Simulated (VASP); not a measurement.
# EuF2 (Fm-3m) in VASP: a series of runs

EuF2 is run at these levels: PBEsol+U; tasks: single point.

Everything below comes from runs of VASP 6.6.1. Logs are shortened: lines on timing, memory, paths and dates and some standing lists are left out, and cuts for length are marked.

## (1) The cell of the first run

The structure is cubic, space group Fm-3m (No. 225). Conventional cell: a = 5.796 Å, b = 5.796 Å, c = 5.796 Å, α = 90.00°, β = 90.00°, γ = 90.00°. Eu (site symmetry m-3m) has 8 F at 2.51 Å within 3.3 Å. Within 3.3 Å of F (site symmetry -43m) lie 4 Eu at 2.51 Å and 6 F at 2.90 Å.

## (2) Single point, PBEsol+U, collinear spin, antiferromagnetic start

Input file INCAR:

```
SYSTEM = EuF2
ALGO     = Normal         ! electronic algorithm
EDIFF    = 1E-7           ! SCF threshold, eV
ENCUT    = 520            ! plane-wave cutoff, eV
GGA      = PS             ! functional
ISIF     = 2              ! what is computed and relaxed
ISMEAR   = 0              ! smearing method
ISPIN    = 2              ! spin polarisation
LASPH    = .True.         ! aspherical terms in the spheres
LCHARG   = .False.        ! write CHGCAR
LDAU     = .True.         ! DFT+U
LDAUJ    = 0.9 0        
LDAUL    = 3 -1           ! shell
LDAUPRINT= 1            
LDAUTYPE = 1            
LDAUU    = 8 0            ! U, eV
LMAXMIX  = 6              ! l up to which the mixer works
LORBIT   = 11             ! projections on sites
LREAL    = .False.        ! projectors in reciprocal space
LWAVE    = .False.        ! write WAVECAR
MAGMOM   = 7.44 -7.44 0 0 0 0 ! initial moments
NBANDS   = 44             ! bands
NELM     = 150            ! most SCF steps
PREC     = Accurate       ! precision mode
SIGMA    = 0.05           ! smearing width, eV
```

Input file KPOINTS:

```
k-points
0
Gamma
  6 6 6
  0 0 0
```

Input file POSCAR:

```
EuF2
1.0
    0.0000000000      2.8979990200      2.8979990200
    2.8979990200      0.0000000000      2.8979990200
    5.7959980400      5.7959980400      0.0000000000
Eu F
2 4
Direct
    0.0000000000      0.0000000000      0.0000000000
    0.0000000000      0.0000000000      0.5000000000
    0.2500000000      0.2500000000      0.1250000000
    0.7500000000      0.7500000000      0.3750000000
    0.2500000000      0.2500000000      0.6250000000
    0.7500000000      0.7500000000      0.8750000000
```

Potentials or basis: VASP PAW PBE potentials, release 64 (Eu, F).

Launch:

```sh
$ cat potpaw_PBE.64/Eu/POTCAR potpaw_PBE.64/F/POTCAR > POTCAR
$ mpirun -np 1 vasp_std > vasp.out
```

OUTCAR:

```text
SYSTEM = EuF2
   EDIFF = 1E-7
   ENCUT = 520
   GGA = PS
   ISIF = 2
   ISMEAR = 0
   ISPIN = 2
   LASPH = .True.
   LORBIT = 11
   LREAL = .False.
   NELM = 150
   PREC = Accurate

 ion  position               nearest neighbor table
   1  0.000  0.000  0.000-   6 2.51   6 2.51   4 2.51   5 2.51   3 2.51   3 2.51   3 2.51   6 2.51

   2  0.000  0.000  0.500-   4 2.51   4 2.51   3 2.51   6 2.51   5 2.51   5 2.51   5 2.51   4 2.51

   3  0.250  0.250  0.125-   1 2.51   1 2.51   2 2.51   1 2.51
   4  0.750  0.750  0.375-   1 2.51   2 2.51   2 2.51   2 2.51
   5  0.250  0.250  0.625-   2 2.51   2 2.51   1 2.51   2 2.51
   6  0.750  0.750  0.875-   2 2.51   1 2.51   1 2.51   1 2.51

  LATTYP: Found a trigonal (rhomboedric) cell.
 ALAT       =     7.0986188741
 COS(alpha) =     0.8333333333

  Lattice vectors:

 A1 = (   5.7959980400,   2.8979990200,  -2.8979990200)
 A2 = (   2.8979990200,   2.8979990200,  -5.7959980400)
 A3 = (   2.8979990200,   5.7959980400,  -2.8979990200)

Analysis of symmetry for initial positions (statically):
=====================================================================
 Subroutine PRICEL returns following result:

  LATTYP: Found a face centered cubic cell.
 ALAT       =     5.7959980400
[... 12 lines left out ...]
 Subroutine GETGRP returns: Found 12 space group operations
 (whereof 12 operations were pure point group operations)
 out of a pool of 12 trial point group operations.

The static configuration has the point symmetry D_3d.

Analysis of symmetry for dynamics (positions and initial velocities):
=====================================================================
 Subroutine PRICEL returns following result:

  LATTYP: Found a face centered cubic cell.
 ALAT       =     5.7959980400
[... 12 lines left out ...]
 Subroutine GETGRP returns: Found 12 space group operations
 (whereof 12 operations were pure point group operations)
 out of a pool of 12 trial point group operations.

The dynamic configuration has the point symmetry D_3d.

Analysis of structural, dynamic, and magnetic symmetry:
=====================================================================
 Subroutine PRICEL returns following result:

  LATTYP: Found a face centered cubic cell.
 ALAT       =     5.7959980400
[... 12 lines left out ...]
 Subroutine GETGRP returns: Found 12 space group operations
 (whereof 12 operations were pure point group operations)
 out of a pool of 12 trial point group operations.

The overall configuration has the point symmetry D_3d.

 Subroutine INISYM returns: Found 12 space group operations
 (whereof 12 operations are pure point group operations),
 and found     2 'primitive' translations

----------------------------------------------------------------------------------------

                                     Primitive cell

  volume of cell :      48.6771
[... 185 lines left out ...]
  0.0000 -0.0000 -0.0000  0.0022 -0.0000 -0.0000 -0.0000
  0.0000 -0.0000  0.0000 -0.0000  0.0017 -0.0000 -0.0004
 -0.0000 -0.0000  0.0000 -0.0000 -0.0000  0.0014 -0.0000
  0.0000  0.0000 -0.0000 -0.0000 -0.0004 -0.0000  0.0019

spin component  2

  0.9823  0.0000 -0.0004  0.0000  0.0000  0.0000 -0.0000
  0.0000  0.9933  0.0000  0.0000  0.0000  0.0000 -0.0000
 -0.0004  0.0000  0.9825  0.0000  0.0000 -0.0000 -0.0000
  0.0000  0.0000  0.0000  0.9820  0.0000  0.0000 -0.0000
  0.0000  0.0000  0.0000  0.0000  0.9825  0.0000  0.0004
  0.0000  0.0000 -0.0000  0.0000  0.0000  0.9828  0.0000
 -0.0000 -0.0000 -0.0000 -0.0000  0.0004  0.0000  0.9823

 occupancies and eigenvectors

  o =  0.0014  v =  0.3536 -0.0000 -0.4564  0.0000  0.4564  0.5774  0.3536  0.0000  0.0000  0.0000  0.0000  0.0000  0.0000  0.0000      0.0000  0.0000  0.0000  0.0000  0.0000  0.0000  0.0000  0.0000  0.0000  0.0000  0.0000  0.0000  0.0000  0.0000
  o =  0.0014  v =  0.2967  0.0000 -0.3747 -0.0058 -0.6417  0.3343 -0.4979  0.0000  0.0000  0.0000  0.0000  0.0000  0.0000  0.0000      0.0000  0.0000  0.0000  0.0000  0.0000  0.0000  0.0000  0.0000  0.0000  0.0000  0.0000  0.0000  0.0000  0.0000
  o =  0.0014  v =  0.4024 -0.0000 -0.5256 -0.0026  0.0694 -0.7449  0.0458  0.0000  0.0000  0.0000  0.0000  0.0000  0.0000  0.0000      0.0000  0.0000  0.0000  0.0000  0.0000  0.0000  0.0000  0.0000  0.0000  0.0000  0.0000  0.0000  0.0000  0.0000
  o =  0.0022  v = -0.5382  0.0000 -0.4124 -0.0550  0.4466  0.0063 -0.5812  0.0000  0.0000  0.0000  0.0000  0.0000  0.0000  0.0000      0.0000  0.0000  0.0000  0.0000  0.0000  0.0000  0.0000  0.0000  0.0000  0.0000  0.0000  0.0000  0.0000  0.0000
  o =  0.0022  v = -0.3564 -0.0000 -0.2828  0.8146 -0.2248  0.0004  0.2809  0.0000  0.0000  0.0000  0.0000  0.0000  0.0000  0.0000      0.0000  0.0000  0.0000  0.0000  0.0000  0.0000  0.0000  0.0000  0.0000  0.0000  0.0000  0.0000  0.0000  0.0000
  o =  0.0023  v = -0.4564 -0.0007 -0.3536 -0.5774 -0.3536  0.0000  0.4564  0.0000  0.0000  0.0000  0.0000  0.0000  0.0000  0.0000      0.0000  0.0000  0.0000  0.0000  0.0000  0.0000  0.0000  0.0000  0.0000  0.0000  0.0000  0.0000  0.0000  0.0000
  o =  0.0073  v = -0.0003  1.0000 -0.0002 -0.0004 -0.0002  0.0000  0.0003  0.0000  0.0000  0.0000  0.0000  0.0000  0.0000  0.0000      0.0000  0.0000  0.0000  0.0000  0.0000  0.0000  0.0000  0.0000  0.0000  0.0000  0.0000  0.0000  0.0000  0.0000
  o =  0.9820  v =  0.0000  0.0000  0.0000  0.0000  0.0000  0.0000  0.0000  0.3199  0.0000  0.2508 -0.8165  0.2529  0.0000 -0.3226      0.0000  0.0000  0.0000  0.0000  0.0000  0.0000  0.0000  0.0000  0.0000  0.0000  0.0000  0.0000  0.0000  0.0000
  o =  0.9820  v =  0.0000  0.0000  0.0000  0.0000  0.0000  0.0000  0.0000 -0.5606  0.0000 -0.4325  0.0020  0.4313  0.0027 -0.5591      0.0000  0.0000  0.0000  0.0000  0.0000  0.0000  0.0000  0.0000  0.0000  0.0000  0.0000  0.0000  0.0000  0.0000
  o =  0.9821  v =  0.0000  0.0000  0.0000  0.0000  0.0000  0.0000  0.0000 -0.4564  0.0029 -0.3536 -0.5773 -0.3536  0.0000  0.4564      0.0000  0.0000  0.0000  0.0000  0.0000  0.0000  0.0000  0.0000  0.0000  0.0000  0.0000  0.0000  0.0000  0.0000
  o =  0.9828  v =  0.0000  0.0000  0.0000  0.0000  0.0000  0.0000  0.0000 -0.4166  0.0000  0.5403  0.0012 -0.0390  0.7295 -0.0268      0.0000  0.0000  0.0000  0.0000  0.0000  0.0000  0.0000  0.0000  0.0000  0.0000  0.0000  0.0000  0.0000  0.0000
  o =  0.9828  v =  0.0000  0.0000  0.0000  0.0000  0.0000  0.0000  0.0000 -0.2764  0.0000  0.3531  0.0025  0.6443 -0.3667  0.4993      0.0000  0.0000  0.0000  0.0000  0.0000  0.0000  0.0000  0.0000  0.0000  0.0000  0.0000  0.0000  0.0000  0.0000
  o =  0.9828  v =  0.0000  0.0000  0.0000  0.0000  0.0000  0.0000  0.0000 -0.3536  0.0000  0.4564 -0.0000 -0.4564 -0.5774 -0.3536      0.0000  0.0000  0.0000  0.0000  0.0000  0.0000  0.0000  0.0000  0.0000  0.0000  0.0000  0.0000  0.0000  0.0000
  o =  0.9933  v =  0.0000  0.0000  0.0000  0.0000  0.0000  0.0000  0.0000  0.0013  1.0000  0.0010  0.0017  0.0010  0.0000 -0.0013      0.0000  0.0000  0.0000  0.0000  0.0000  0.0000  0.0000  0.0000  0.0000  0.0000  0.0000  0.0000  0.0000  0.0000

 number of electron      61.9999980 magnetization       0.0000000

 Free energy of the ion-electron system (eV)
  ---------------------------------------------------
  ext. energy  EPLUGINS =         0.00000000
  ---------------------------------------------------
  free energy    TOTEN  =       -52.65314755 eV

  energy without entropy =      -52.65314755  energy(sigma->0) =      -52.65314755

 E-fermi :   2.3771     XC(G=0):  -9.9154

 val. band max:        2.0489352321   @ k =  -0.3333   0.3333   0.0000
 cond. band min:       4.3963249300   @ k =   0.0000   0.0000   0.0000
 fundamental gap:      2.3473896978
 Fermi energy:         2.3771465260

 spin component 1

 k-point     1 :       0.0000    0.0000    0.0000
  band No.  band energies     occupation
      1     -36.8318      1.00000
      2     -33.7192      1.00000
      3     -21.6504      1.00000
      4     -21.5882      1.00000
      5     -21.4167      1.00000
      6     -21.1519      1.00000
[... 2201 lines left out ...]
     42      10.6290      0.00000
     43      10.9027      0.00000

 [... further k-points ...]

 [bands above 43 left out]

------------------------ aborting loop because EDIFF is reached ----------------------------------------

  FORCE on cell =-STRESS in cart. coord.  units (eV):
  Direction    XX          YY          ZZ          XY          YZ          ZX
  --------------------------------------------------------------------------------------
  -------------------------------------------------------------------------------------
  Total       -0.0943771     -0.0943771     -0.0943771     -0.0003931      0.0003931      0.0003931
  in kB       -1.5531822     -1.5531822     -1.5531822     -0.0064700      0.0064700      0.0064700
  external PRESSURE =      -1.5531822 kB  Pullay stress =       0.0000000 kB

 VOLUME and BASIS-vectors are now :
 -----------------------------------------------------------------------------
  energy-cutoff  :      520.00
  volume of cell :       97.35
      direct lattice vectors                 reciprocal lattice vectors
     0.000000000  2.897999020  2.897999020    -0.172532840  0.172532840  0.172532840
     2.897999020  0.000000000  2.897999020     0.172532840 -0.172532840  0.172532840
     5.795998040  5.795998040  0.000000000     0.086266420  0.086266420 -0.086266420

 POSITION                                       TOTAL-FORCE (eV/Angst)
 -----------------------------------------------------------------------------------
      0.00000      0.00000      0.00000         0.000000      0.000000      0.000000
      2.89800      2.89800      0.00000         0.000000      0.000000      0.000000
      1.44900      1.44900      1.44900         0.000105      0.000105     -0.000105
      4.34700      4.34700      4.34700        -0.000105     -0.000105      0.000105
      4.34700      4.34700      1.44900         0.000105      0.000105     -0.000105
      7.24500      7.24500      4.34700        -0.000105     -0.000105      0.000105
 -----------------------------------------------------------------------------------
    total drift:                                0.000000     -0.000000     -0.000000

  FREE ENERGIE OF THE ION-ELECTRON SYSTEM (eV)
  ---------------------------------------------------
  free  energy   TOTEN  =       -52.6531475522 eV

  energy  without entropy=      -52.6531475522  energy(sigma->0) =      -52.65314755

 total charge

# of ion       s       p       d       f       tot
--------------------------------------------------
    1        2.014   5.784   0.200   6.897  14.895
    2        2.014   5.784   0.200   6.897  14.895
    3        1.731   4.358   0.000   0.000   6.090
    4        1.731   4.358   0.000   0.000   6.090
    5        1.731   4.358   0.000   0.000   6.090
    6        1.731   4.358   0.000   0.000   6.090
--------------------------------------------------
tot         10.954  29.001   0.399  13.795  54.149

 magnetization (x)

# of ion       s       p       d       f       tot
--------------------------------------------------
    1       -0.016  -0.111   0.023   6.863   6.759
    2        0.016   0.111  -0.023  -6.863  -6.759
    3       -0.000  -0.009   0.000   0.000  -0.010
    4        0.000   0.009   0.000   0.000   0.010
    5        0.000   0.009   0.000   0.000   0.010
    6       -0.000  -0.009   0.000   0.000  -0.010
--------------------------------------------------
tot          0.000   0.000   0.000   0.000   0.000
```

Run time: 11 min. Hardware: 1 thread of AMD EPYC (Zen 3), shared host; peak memory 0.38 GiB.

Results:

| Property | Result |
| --- | --- |
| Free energy | -52.6531 eV |
| Pressure | -0.2 GPa |
| Band gap on the k mesh | 2.35 eV |
| Net moment | 0.00 μB per cell |
| Site moments | Eu +6.76, -6.76; F -0.01, +0.01 (each value once) μB |
| Valence electrons inside the program's atomic spheres | Eu 14.89; F 6.09 |

Eigenvalues of the final occupation matrices:
```tsv
site	spin	trace	eigenvalues
site 1 f	1	6.89	0.98 0.98 0.98 0.98 0.98 0.98 0.99
site 1 f	2	0.02	0.00 0.00 0.00 0.00 0.00 0.00 0.01
site 2 f	1	0.02	0.00 0.00 0.00 0.00 0.00 0.00 0.01
site 2 f	2	6.89	0.98 0.98 0.98 0.98 0.98 0.98 0.99
```

Caveat: the PAW data sets were made with another functional, which shifts forces and pressure a little; spin-orbit coupling is left out, which moves the levels of the heavy elements.

## (3) Single point, PBEsol+U, collinear spin, ferrimagnetic start

Input file INCAR:

```
PREC = Accurate
ENCUT = 520
EDIFF = 1E-6
ISMEAR = 0
SIGMA = 0.05
LREAL = F
LASPH = T
NELM = 150
ALGO = Normal
ISIF = 2
LWAVE = F
LCHARG = F
ISPIN = 2
MAGMOM = 3.2 -7.44 0 0 0 0
LORBIT = 11
LMAXMIX = 6
LDAU = T
LDAUTYPE = 1
LDAUL = 3 -1
LDAUU = 8 0
LDAUJ = 0.9 0
LDAUPRINT = 1
GGA = PS
NBANDS = 44
```

Input file KPOINTS:

```
Automatic mesh
0
Gamma
  6 6 6
```

POSCAR is that of step 2.

Potentials or basis: VASP PAW PBE potentials, release 64 (Eu, F).

Launch:

```sh
$ cat potpaw_PBE.64/Eu/POTCAR potpaw_PBE.64/F/POTCAR > POTCAR
$ mpirun -np 1 vasp_std > vasp.out
```

It took 10 min on 1 thread of AMD EPYC (Zen 3), shared host; peak memory 0.38 GiB.

The run converged. Its results:

| Quantity | Value |
| --- | --- |
| Free energy | -52.6531 eV |
| Pressure | -0.1 GPa |
| Band gap on the k mesh | 2.35 eV |
| Net moment | 0.00 μB per cell |
| Site moments | Eu +6.76, -6.76; F -0.01, +0.01 (each value once) μB |
| Valence electrons inside the program's atomic spheres | Eu 14.89; F 6.09 |

Levels at points of the mesh, in eV from the valence-band top:
Spin up:
| k point | band 28 | band 29 | band 30 | band 31 | band 32 | band 33 | band 34 | band 35 |
| --- | --- | --- | --- | --- | --- | --- | --- | --- |
| (0.00, 0.00, 0.00) | -0.10 | -0.08 | -0.04 | -0.04 | 2.35 | 5.14 | 5.14 | 5.61 |
| (0.50, 0.00, 0.00) | -0.12 | -0.09 | -0.06 | -0.01 | 3.51 | 5.41 | 5.51 | 5.68 |
| (0.00, 0.00, 0.50) | -0.10 | -0.09 | -0.04 | -0.04 | 3.62 | 3.84 | 5.13 | 5.13 |
| (0.50, 0.00, 0.50) | -0.12 | -0.09 | -0.06 | -0.01 | 3.84 | 4.34 | 5.72 | 5.78 |
Spin down:
| k point | band 28 | band 29 | band 30 | band 31 | band 32 | band 33 | band 34 | band 35 |
| --- | --- | --- | --- | --- | --- | --- | --- | --- |
| (0.00, 0.00, 0.00) | -0.10 | -0.08 | -0.04 | -0.04 | 2.35 | 5.14 | 5.14 | 5.61 |
| (0.50, 0.00, 0.00) | -0.12 | -0.09 | -0.06 | -0.01 | 3.51 | 5.41 | 5.51 | 5.68 |
| (0.00, 0.00, 0.50) | -0.10 | -0.09 | -0.04 | -0.04 | 3.62 | 3.84 | 5.13 | 5.13 |
| (0.50, 0.00, 0.50) | -0.12 | -0.09 | -0.06 | -0.01 | 3.84 | 4.34 | 5.72 | 5.78 |

Eigenvalues of the final occupation matrices:
```
    site  spin  trace                         eigenvalues
site 1 f     1   6.89  0.98 0.98 0.98 0.98 0.98 0.98 0.99
site 1 f     2   0.02  0.00 0.00 0.00 0.00 0.00 0.00 0.01
site 2 f     1   0.02  0.00 0.00 0.00 0.00 0.00 0.00 0.01
site 2 f     2   6.89  0.98 0.98 0.98 0.98 0.98 0.98 0.99
```

Caveat: the PAW data sets were made with another functional, which shifts forces and pressure a little; spin-orbit coupling is left out, which moves the levels of the heavy elements.
